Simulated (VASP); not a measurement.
All values below come from LDA (Ceperley-Alder, Perdew-Zunger), VASP's LDA PAW potentials (set 64) (plane waves; VASP).

VASP input:

### INCAR
```
! general
SYSTEM =TlCl
PREC   =Accurate
ENCUT  =520
LREAL  =.False.
LASPH  =.True.

! electronic loop
EDIFF  =1E-6
NELM   =100
ALGO   =Normal
LMAXMIX=4

! smearing
ISMEAR =0
SIGMA  =0.05

! ions
IBRION =2
NSW    =60
ISIF   =3
EDIFFG =-0.01

! output
LWAVE  =.False.
LCHARG =.False.
```

File POSCAR:
```
TlCl
1
    3.6955310019    -0.0000000000     0.0000000000
    0.0000000000     3.6955310019    -0.0000000000
   -0.0000000000    -0.0000000000     3.6955310019
Tl Cl
1 1
Direct
  0.0000000000   0.0000000000   0.0000000000
  0.5000000000   0.5000000000   0.5000000000
```

**KPOINTS**
```
Regular mesh
0
G
7 7 7
0 0 0
```

POTCAR, in this order: Tl_d Cl (LDA.64 set). Program: vasp_std.

Output of the run:

**OSZICAR**
```
       N       E                     dE             d eps       ncg     rms          rms(c)
DAV:   1     0.969324977317E+02    0.96932E+02   -0.10391E+04   584   0.128E+03
DAV:   2    -0.377885914798E+01   -0.10071E+03   -0.97494E+02   716   0.258E+02
DAV:   3    -0.727698223992E+01   -0.34981E+01   -0.34936E+01   602   0.444E+01
DAV:   4    -0.730041228013E+01   -0.23430E-01   -0.23429E-01   704   0.439E+00
DAV:   5    -0.730070452017E+01   -0.29224E-03   -0.29224E-03   620   0.472E-01    0.403E+00
DAV:   6    -0.703108590262E+01    0.26962E+00   -0.57038E-01   620   0.487E+00    0.263E+00
DAV:   7    -0.701099766067E+01    0.20088E-01   -0.90544E-02   614   0.175E+00    0.142E+00
DAV:   8    -0.700716133538E+01    0.38363E-02   -0.13185E-02   626   0.910E-01    0.184E-01
DAV:   9    -0.700690203030E+01    0.25931E-03   -0.10171E-03   638   0.221E-01    0.669E-02
DAV:  10    -0.700692596189E+01   -0.23932E-04   -0.16614E-04   602   0.824E-02    0.231E-02
DAV:  11    -0.700692228993E+01    0.36720E-05   -0.13435E-05   608   0.301E-02    0.130E-02
DAV:  12    -0.700692225575E+01    0.34180E-07   -0.21439E-06   564   0.111E-02
   1 F= -.70069223E+01 E0= -.70069223E+01  d E =-.700692E+01
```

OUTCAR:
```
------------------------ aborting loop because EDIFF is reached ----------------------------------------
  FORCE on cell =-STRESS in cart. coord.  units (eV):
  Direction    XX          YY          ZZ          XY          YZ          ZX
  --------------------------------------------------------------------------------------
  Total       -0.0129091     -0.0129091     -0.0129091      0.0000000      0.0000000     -0.0000000
  in kB       -0.4098049     -0.4098049     -0.4098049      0.0000000      0.0000000     -0.0000000
  external PRESSURE =      -0.4098049 kB  Pullay stress =       0.0000000 kB
  volume of cell :       50.47
      direct lattice vectors                 reciprocal lattice vectors
     3.695531002  0.000000000  0.000000000     0.270597108  0.000000000  0.000000000
     0.000000000  3.695531002  0.000000000     0.000000000  0.270597108  0.000000000
     0.000000000  0.000000000  3.695531002     0.000000000  0.000000000  0.270597108
  FREE ENERGIE OF THE ION-ELECTRON SYSTEM (eV)
  ---------------------------------------------------
  free  energy   TOTEN  =        -7.0069222558 eV

  energy  without entropy=       -7.0069222558  energy(sigma->0) =       -7.00692226

 reached required accuracy - stopping structural energy minimisation
```
(Selected blocks of OUTCAR.)

The compound is TlCl in the CsCl type structure. It was relaxed first, which changed the volume by -11 %. The start is the result of an earlier pass.
